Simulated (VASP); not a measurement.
Computed with LDA (Ceperley-Alder, Perdew-Zunger), VASP's LDA PAW potentials (set 64) (plane waves; VASP).

VASP ran on this input.

File KPOINTS:
```
Automatic mesh
0
Gamma
15 15 15
0 0 0
```

### INCAR
```
SYSTEM=CoH
PREC=Accurate; ENCUT=300; LREAL=.FALSE.
LASPH=.TRUE.
EDIFF=1E-6; NELM=100; ALGO=Normal
LMAXMIX=4
ISMEAR=0; SIGMA=0.2
ISPIN=2
ISIF=2
LWAVE=.FALSE.; LCHARG=.FALSE.; LORBIT=11
```

### POSCAR
```
CoH
1
    0.0000000000     1.8429600000     1.8429600000
    1.8429600000     0.0000000000     1.8429600000
    1.8429600000     1.8429600000     0.0000000000
Co H
1 1
Direct
  0.0000000000   0.0000000000   0.0000000000
  0.5000000000   0.5000000000   0.5000000000
```

POTCAR, in this order: Co H (LDA.64 set). Program: vasp_std. The INCAR's line for the spin-polarised start is left out here.

Output of the run:

**OSZICAR**
```
       N       E                     dE             d eps       ncg     rms          rms(c)
DAV:   1     0.158801123575E+02    0.15880E+02   -0.32153E+03  5632   0.685E+02
DAV:   2    -0.122706982374E+02   -0.28151E+02   -0.26210E+02  5540   0.134E+02
DAV:   3    -0.127745933152E+02   -0.50390E+00   -0.50111E+00  5897   0.212E+01
DAV:   4    -0.127791030903E+02   -0.45098E-02   -0.45092E-02  5952   0.183E+00
DAV:   5    -0.127792252392E+02   -0.12215E-03   -0.12214E-03  6159   0.279E-01    0.137E+01
DAV:   6    -0.121609143695E+02    0.61831E+00   -0.15778E+01  6056   0.550E+01    0.571E+00
DAV:   7    -0.118341635202E+02    0.32675E+00   -0.26505E+00  6045   0.219E+01    0.276E+00
DAV:   8    -0.118149683809E+02    0.19195E-01   -0.28934E-02  7108   0.144E+00    0.141E+00
DAV:   9    -0.118111106724E+02    0.38577E-02   -0.36836E-03  6723   0.415E-01    0.399E-01
DAV:  10    -0.118103094670E+02    0.80121E-03   -0.90986E-04  6955   0.218E-01    0.789E-02
DAV:  11    -0.118102894334E+02    0.20034E-04   -0.36070E-05  6666   0.488E-02    0.295E-02
DAV:  12    -0.118102916659E+02   -0.22325E-05   -0.96436E-06  5826   0.333E-02    0.900E-03
DAV:  13    -0.118102922352E+02   -0.56934E-06   -0.36685E-07  2862   0.909E-03
   1 F= -.11810292E+02 E0= -.11796642E+02  d E =-.273012E-01  mag=     1.0651
```

OUTCAR:
```
------------------------ aborting loop because EDIFF is reached ----------------------------------------
  FORCE on cell =-STRESS in cart. coord.  units (eV):
  Direction    XX          YY          ZZ          XY          YZ          ZX
  --------------------------------------------------------------------------------------
  Total       -1.2002291     -1.2002291     -1.2002291      0.0000000      0.0000000     -0.0000000
  in kB     -153.6020510   -153.6020510   -153.6020510      0.0000000      0.0000000     -0.0000000
  external PRESSURE =    -153.6020510 kB  Pullay stress =       0.0000000 kB
  volume of cell :       12.52
      direct lattice vectors                 reciprocal lattice vectors
     0.000000000  1.842960000  1.842960000    -0.271302687  0.271302687  0.271302687
     1.842960000  0.000000000  1.842960000     0.271302687 -0.271302687  0.271302687
     1.842960000  1.842960000  0.000000000     0.271302687  0.271302687 -0.271302687
 POSITION                                       TOTAL-FORCE (eV/Angst)
 -----------------------------------------------------------------------------------
      0.00000      0.00000      0.00000         0.000000     -0.000000     -0.000000
      1.84296      1.84296      1.84296        -0.000000      0.000000      0.000000
 -----------------------------------------------------------------------------------
    total drift:                                0.000000     -0.000000     -0.000000
  FREE ENERGIE OF THE ION-ELECTRON SYSTEM (eV)
  ---------------------------------------------------
  free  energy   TOTEN  =       -11.8102922352 eV

  energy  without entropy=      -11.7829910772  energy(sigma->0) =      -11.79664166

 total charge

# of ion       s       p       d       tot
------------------------------------------
    1        0.403   0.540   7.446   8.390
    2        0.497   0.038   0.000   0.535
--------------------------------------------------
tot          0.901   0.578   7.446   8.925

 magnetization (x)

# of ion       s       p       d       tot
------------------------------------------
    1       -0.006  -0.014   1.105   1.086
    2       -0.007  -0.002   0.000  -0.009
--------------------------------------------------
tot         -0.013  -0.016   1.105   1.077
```
(Selected blocks of OUTCAR.)

At this cut-off the stress carries a Pulay error, which pulls relaxed volumes low. The run has a spin-polarised start.

The structure comes from a computed database's CoH entry (Fm-3m); how it stands against other phases isn't given here. The cell was not relaxed at this level. The run is one of a series of settings (GGA removed, POTCAR Co H (LDA.64 set) against the base run), some of them coarse on purpose.
